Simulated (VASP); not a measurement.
These are LDA (Ceperley-Alder, Perdew-Zunger), VASP's LDA PAW potentials (set 64) (plane waves; VASP 6.6.1) values and carry that method's errors.

The input files of a VASP run:

KPOINTS:
```
Automatic mesh
0
gamma
 3 3 5
0 0 0
```

POSCAR:
```
HgO
1.0
  6.8447130000   0.0000000000   0.0000000000
  0.0000000000   5.6877350000   0.0000000000
  0.0000000000   0.0000000000   3.6646790000
Hg O
4 4
direct
  0.6150200000   0.7500000000   0.7461600000
  0.3849800000   0.2500000000   0.2538400000
  0.8849800000   0.2500000000   0.2461600000
  0.1150200000   0.7500000000   0.7538400000
  0.8631500000   0.7500000000   0.0824600000
  0.1368500000   0.2500000000   0.9175400000
  0.6368500000   0.2500000000   0.5824600000
  0.3631500000   0.7500000000   0.4175400000
```

INCAR:
```
ENCUT = 400
ISMEAR = 0   # Gaussian
NSW = 1
ALGO = Normal
LEPSILON = .True.
SYSTEM = HgO
SIGMA = 0.01   # width (eV)
PREC = Accurate
ISIF = 2   # forces and stress, cell fixed
IBRION = 8   # DFPT with symmetry
LREAL = .False.   # projection in real space or not
LCHARG = .False.
LWAVE = .False.
LASPH = .True.   # aspherical one-centre terms
NELM = 100   # most electronic steps
LMAXMIX = 6   # l cut-off of mixed one-centre charges
EDIFF = 1E-8   # SCF stop (eV)
```

POTCAR, in this order: Hg O (LDA.64 set). Program: vasp_std.

The run wrote:

**OSZICAR**
```
...
RMM:   9    -0.385824407190E+00    0.45628E-06   -0.18099E-08  3356   0.238E-04    0.619E-05
RMM:  10    -0.385824350582E+00    0.56608E-07   -0.29703E-08  3447   0.164E-04    0.185E-05
RMM:  11    -0.385824456188E+00   -0.10561E-06   -0.11402E-08  3549   0.136E-04    0.821E-06
RMM:  12    -0.385824472887E+00   -0.16700E-07   -0.71196E-08  3517   0.128E-04    0.377E-06
RMM:  13    -0.385824475406E+00   -0.25192E-08   -0.81718E-08  3391   0.125E-04    0.128E-06
 Linear response progress:
  Degree of freedom:   3/  6
       N       E                     dE             d eps       ncg     rms          rms(c)
RMM:   1    -0.374912709049E+00   -0.37491E+00   -0.13573E-01  2458   0.204E+00
RMM:   2    -0.371401876348E+00    0.35108E-02   -0.55665E-03  2087   0.342E-01    0.139E-01
RMM:   3    -0.370727374675E+00    0.67450E-03   -0.21710E-04  2157   0.617E-02    0.799E-02
RMM:   4    -0.370204413197E+00    0.52296E-03   -0.12770E-04  2215   0.474E-02    0.395E-02
RMM:   5    -0.370074272290E+00    0.13014E-03   -0.36065E-05  2177   0.247E-02    0.933E-03
RMM:   6    -0.370070780622E+00    0.34917E-05   -0.25516E-06  2266   0.624E-03    0.386E-03
RMM:   7    -0.370070587323E+00    0.19330E-06   -0.98827E-07  2225   0.251E-03    0.144E-03
RMM:   8    -0.370070195256E+00    0.39207E-06   -0.69601E-08  2284   0.851E-04    0.486E-04
RMM:   9    -0.370070067011E+00    0.12824E-06   -0.68322E-08  2286   0.391E-04    0.205E-04
RMM:  10    -0.370070019763E+00    0.47248E-07   -0.44645E-08  2323   0.299E-04    0.892E-05
RMM:  11    -0.370069961767E+00    0.57996E-07   -0.22646E-08  2395   0.226E-04    0.270E-05
RMM:  12    -0.370069956330E+00    0.54371E-08   -0.94674E-09  2468   0.191E-04    0.108E-05
 Linear response progress:
  Degree of freedom:   4/  6
       N       E                     dE             d eps       ncg     rms          rms(c)
RMM:   1    -0.361143417635E+00   -0.36114E+00    0.41523E-01  2769   0.255E+00
RMM:   2    -0.358340538498E+00    0.28029E-02   -0.74701E-03  2064   0.360E-01    0.413E-01
RMM:   3    -0.358947735925E+00   -0.60720E-03   -0.59269E-04  2163   0.876E-02    0.246E-01
RMM:   4    -0.359722759577E+00   -0.77502E-03   -0.65531E-04  2234   0.958E-02    0.918E-02
RMM:   5    -0.359714362438E+00    0.83971E-05   -0.19417E-04  2172   0.524E-02    0.228E-02
RMM:   6    -0.359568353004E+00    0.14601E-03   -0.12371E-05  2214   0.133E-02    0.505E-03
RMM:   7    -0.359553155319E+00    0.15198E-04   -0.13188E-06  2184   0.409E-03    0.232E-03
RMM:   8    -0.359551794673E+00    0.13606E-05   -0.30314E-07  2276   0.174E-03    0.645E-04
RMM:   9    -0.359551327201E+00    0.46747E-06   -0.89545E-08  2310   0.526E-04    0.362E-04
RMM:  10    -0.359550984186E+00    0.34301E-06   -0.14631E-07  2324   0.343E-04    0.107E-04
RMM:  11    -0.359551023636E+00   -0.39450E-07   -0.21658E-07  2380   0.217E-04    0.317E-05
RMM:  12    -0.359550999646E+00    0.23990E-07   -0.84274E-08  2424   0.178E-04    0.131E-05
RMM:  13    -0.359550980988E+00    0.18658E-07   -0.90662E-08  2480   0.170E-04    0.372E-06
RMM:  14    -0.359550976638E+00    0.43502E-08   -0.15572E-07  2281   0.165E-04    0.261E-06
RMM:  15    -0.359550976385E+00    0.25263E-09   -0.11868E-07  1926   0.164E-04    0.100E-06
RMM:  16    -0.359550976670E+00   -0.28478E-09   -0.13270E-07  1629   0.163E-04    0.102E-06
RMM:  17    -0.359550977141E+00   -0.47158E-09   -0.11698E-07  1364   0.163E-04    0.652E-07
RMM:  18    -0.359550977351E+00   -0.20973E-09   -0.12993E-07  1316   0.163E-04    0.680E-07
RMM:  19    -0.359550977589E+00   -0.23785E-09   -0.12475E-07  1314   0.163E-04    0.510E-07
RMM:  20    -0.359550977542E+00    0.47080E-10   -0.12939E-07  1310   0.163E-04    0.494E-07
RMM:  21    -0.359550977509E+00    0.32364E-10   -0.12557E-07  1317   0.163E-04    0.428E-07
RMM:  22    -0.359550977523E+00   -0.13145E-10   -0.12925E-07  1316   0.163E-04    0.377E-07
RMM:  23    -0.359550977478E+00    0.44980E-10   -0.12564E-07  1322   0.163E-04    0.368E-07
RMM:  24    -0.359550977475E+00    0.22697E-11   -0.12836E-07  1320   0.163E-04    0.299E-07
RMM:  25    -0.359550977548E+00   -0.72646E-10   -0.12612E-07  1320   0.163E-04    0.320E-07
 Linear response progress:
  Degree of freedom:   5/  6
       N       E                     dE             d eps       ncg     rms          rms(c)
RMM:   1    -0.370987868151E+00   -0.37099E+00    0.25801E-01  3844   0.237E+00
RMM:   2    -0.366770519624E+00    0.42173E-02   -0.80770E-03  2975   0.314E-01    0.192E-01
RMM:   3    -0.367446254949E+00   -0.67574E-03   -0.54946E-04  3090   0.659E-02    0.107E-01
RMM:   4    -0.368284784886E+00   -0.83853E-03   -0.15299E-04  3106   0.497E-02    0.113E-02
RMM:   5    -0.368354004165E+00   -0.69219E-04   -0.64666E-06  3268   0.958E-03    0.288E-03
RMM:   6    -0.368341559799E+00    0.12444E-04   -0.59872E-07  3253   0.261E-03    0.123E-03
RMM:   7    -0.368340190503E+00    0.13693E-05   -0.66491E-08  3249   0.811E-04    0.675E-04
RMM:   8    -0.368339645838E+00    0.54467E-06   -0.42336E-08  3294   0.518E-04    0.141E-04
RMM:   9    -0.368339572262E+00    0.73575E-07   -0.37152E-08  3350   0.201E-04    0.721E-05
RMM:  10    -0.368339540396E+00    0.31866E-07   -0.14659E-08  3430   0.155E-04    0.227E-05
RMM:  11    -0.368339562448E+00   -0.22052E-07    0.37797E-09  3575   0.121E-04    0.105E-05
RMM:  12    -0.368339567749E+00   -0.53007E-08   -0.30092E-08  3540   0.113E-04    0.604E-06
 Linear response progress:
  Degree of freedom:   6/  6
       N       E                     dE             d eps       ncg     rms          rms(c)
RMM:   1    -0.357441887246E+00   -0.35744E+00    0.31473E-01  2778   0.246E+00
RMM:   2    -0.351386252204E+00    0.60556E-02   -0.80346E-03  2069   0.373E-01    0.343E-01
RMM:   3    -0.351971970048E+00   -0.58572E-03   -0.32827E-03  2101   0.210E-01    0.191E-01
RMM:   4    -0.351920558344E+00    0.51412E-04   -0.69164E-04  2134   0.102E-01    0.138E-01
RMM:   5    -0.352367839271E+00   -0.44728E-03   -0.24947E-04  2163   0.617E-02    0.398E-02
RMM:   6    -0.352440449194E+00   -0.72610E-04   -0.48708E-05  2188   0.232E-02    0.822E-03
RMM:   7    -0.352402884073E+00    0.37565E-04    0.93940E-07  2274   0.601E-03    0.540E-03
RMM:   8    -0.352358055349E+00    0.44829E-04    0.54613E-07  2096   0.297E-03    0.151E-03
RMM:   9    -0.352355540559E+00    0.25148E-05    0.14443E-06  2251   0.112E-03    0.732E-04
RMM:  10    -0.352355484507E+00    0.56052E-07    0.15541E-06  2275   0.617E-04    0.229E-04
RMM:  11    -0.352356155235E+00   -0.67073E-06    0.83281E-07  2332   0.301E-04    0.620E-05
RMM:  12    -0.352356263166E+00   -0.10793E-06    0.14467E-06  2393   0.180E-04    0.202E-05
RMM:  13    -0.352356244079E+00    0.19086E-07    0.69430E-07  2455   0.154E-04    0.690E-06
RMM:  14    -0.352356243135E+00    0.94448E-09    0.14096E-06  2356   0.147E-04    0.250E-06
RMM:  15    -0.352356242116E+00    0.10192E-08    0.14031E-06  1930   0.144E-04    0.127E-06
RMM:  16    -0.352356244077E+00   -0.19617E-08    0.12543E-06  1787   0.143E-04    0.112E-06
RMM:  17    -0.352356244475E+00   -0.39814E-09    0.12970E-06  1425   0.143E-04    0.810E-07
RMM:  18    -0.352356244885E+00   -0.40954E-09    0.12542E-06  1308   0.143E-04    0.863E-07
RMM:  19    -0.352356244964E+00   -0.78561E-10    0.13032E-06  1270   0.143E-04    0.719E-07
RMM:  20    -0.352356244908E+00    0.55188E-10    0.12542E-06  1277   0.143E-04    0.693E-07
RMM:  21    -0.352356244859E+00    0.48862E-10    0.13016E-06  1278   0.143E-04    0.656E-07
RMM:  22    -0.352356244953E+00   -0.93547E-10    0.12466E-06  1286   0.143E-04    0.588E-07
RMM:  23    -0.352356244889E+00    0.63708E-10    0.12958E-06  1273   0.143E-04    0.588E-07
 Linear response finished
```

**OUTCAR**
```
------------------------ aborting loop because EDIFF is reached ----------------------------------------

 HEAD OF MICROSCOPIC STATIC DIELECTRIC TENSOR (INDEPENDENT PARTICLE, excluding Hartree and local field effects)
 ------------------------------------------------------
           8.308590     0.000000     0.000000
           0.000000     6.141011    -0.000000
           0.000000     0.000000     6.921316
 ------------------------------------------------------

 MACROSCOPIC STATIC DIELECTRIC TENSOR (including local field effects in DFT)
 ------------------------------------------------------
           7.774429     0.000000     0.000000
           0.000000     5.697285     0.000000
           0.000000     0.000000     5.667649
 ------------------------------------------------------

 PIEZOELECTRIC TENSOR (including local field effects)  for field in x, y, z        (e  Angst)
          XX          YY          ZZ          XY          YZ          ZX
  --------------------------------------------------------------------------------
  x     0.00000     0.00000     0.00000     0.00000     0.00000     0.00000
  y     0.00000     0.00000     0.00000     0.00000     0.00000     0.00000
  z     0.00000     0.00000     0.00000     0.00000     0.00000     0.00000

 PIEZOELECTRIC TENSOR (including local field effects)  for field in x, y, z        (C/m^2)
          XX          YY          ZZ          XY          YZ          ZX
  --------------------------------------------------------------------------------
  x     0.00000     0.00000     0.00000     0.00000     0.00000     0.00000
  y     0.00000     0.00000     0.00000     0.00000     0.00000     0.00000
  z     0.00000     0.00000     0.00000     0.00000     0.00000     0.00000

 BORN EFFECTIVE CHARGES (including local field effects) (in |e|, cummulative output)
 ---------------------------------------------------------------------------------
 ion    1
    1     2.58942     0.00000     0.96550
    2     0.00000     1.51113     0.00000
    3     0.32196     0.00000     1.59291
 ion    2
    1     2.58942     0.00000     0.96550
    2     0.00000     1.51113     0.00000
    3     0.32196     0.00000     1.59291
 ion    3
    1     2.58942    -0.00000    -0.96550
    2     0.00000     1.51113     0.00000
    3    -0.32196     0.00000     1.59291
 ion    4
    1     2.58942     0.00000    -0.96550
    2     0.00000     1.51113     0.00000
    3    -0.32196     0.00000     1.59291
 ion    5
    1    -2.58942     0.00000     0.02261
    2     0.00000    -1.51113     0.00000
    3    -0.17955     0.00000    -1.59291
 ion    6
    1    -2.58942    -0.00000     0.02261
    2     0.00000    -1.51113     0.00000
    3    -0.17955     0.00000    -1.59291
 ion    7
    1    -2.58942    -0.00000    -0.02261
    2     0.00000    -1.51113     0.00000
    3     0.17955     0.00000    -1.59291
 ion    8
    1    -2.58942     0.00000    -0.02261
    2     0.00000    -1.51113     0.00000
    3     0.17955     0.00000    -1.59291

   1 f  =   14.757548 THz    92.724411 2PiTHz  492.258828 cm-1    61.032289 meV
             X         Y         Z           dx          dy          dz
      4.209635  4.265801  2.734437     0.127362   -0.000000    0.082677
      2.635078  1.421934  0.930242    -0.127362    0.000000   -0.082677
      6.057434  1.421934  0.902097    -0.127362    0.000000    0.082677
      0.787279  4.265801  2.762582     0.127362   -0.000000   -0.082677
      5.908014  4.265801  0.302189    -0.476316    0.000000   -0.008167
      0.936699  1.421934  3.362490     0.476316   -0.000000    0.008167
      4.359055  1.421934  2.134529     0.476316    0.000000   -0.008167
      2.485658  4.265801  1.530150    -0.476316   -0.000000    0.008167

   2 f  =   14.445698 THz    90.764997 2PiTHz  481.856614 cm-1    59.742579 meV
             X         Y         Z           dx          dy          dz
      4.209635  4.265801  2.734437     0.133729   -0.000000    0.084817
      2.635078  1.421934  0.930242     0.133729   -0.000000    0.084817
      6.057434  1.421934  0.902097     0.133729   -0.000000   -0.084817
      0.787279  4.265801  2.762582     0.133729   -0.000000   -0.084817
      5.908014  4.265801  0.302189    -0.473491    0.000000   -0.026997
      0.936699  1.421934  3.362490    -0.473491    0.000000   -0.026997
      4.359055  1.421934  2.134529    -0.473491    0.000000    0.026997
      2.485658  4.265801  1.530150    -0.473491    0.000000    0.026997

   3 f  =   14.155533 THz    88.941837 2PiTHz  472.177756 cm-1    58.542554 meV
             X         Y         Z           dx          dy          dz
      4.209635  4.265801  2.734437     0.034633    0.000000    0.020676
      2.635078  1.421934  0.930242    -0.034633   -0.000000   -0.020676
      6.057434  1.421934  0.902097     0.034633   -0.000000   -0.020676
      0.787279  4.265801  2.762582    -0.034633    0.000000    0.020676
      5.908014  4.265801  0.302189    -0.491207    0.000000   -0.084194
      0.936699  1.421934  3.362490     0.491207   -0.000000    0.084194
      4.359055  1.421934  2.134529    -0.491207    0.000000    0.084194
      2.485658  4.265801  1.530150     0.491207   -0.000000   -0.084194

   4 f  =   13.780357 THz    86.584537 2PiTHz  459.663231 cm-1    56.990952 meV
             X         Y         Z           dx          dy          dz
      4.209635  4.265801  2.734437     0.033788    0.000000    0.024485
      2.635078  1.421934  0.930242     0.033788   -0.000000    0.024485
      6.057434  1.421934  0.902097    -0.033788   -0.000000    0.024485
      0.787279  4.265801  2.762582    -0.033788   -0.000000    0.024485
      5.908014  4.265801  0.302189     0.490645   -0.000000   -0.086755
      0.936699  1.421934  3.362490     0.490645    0.000000   -0.086755
      4.359055  1.421934  2.134529    -0.490645    0.000000   -0.086755
      2.485658  4.265801  1.530150    -0.490645    0.000000   -0.086755

   5 f  =   12.389999 THz    77.848662 2PiTHz  413.285894 cm-1    51.240897 meV
...
```
(Selected blocks of OUTCAR.)

At this cut-off the stress carries a Pulay error, which pulls relaxed volumes low. The dielectric response may not be converged in the k-mesh; for small gaps it tends to come out too large.

The structure comes from a computed database's HgO entry (Pnma); how it stands against other phases isn't given here. The cell was not relaxed at this level. The run is one of a series of settings (EDIFF = 1E-8, GGA removed, IBRION = 8, LEPSILON = .TRUE., NSW = 1, POTCAR Hg O (LDA.64 set) against the base run), some of them coarse on purpose.
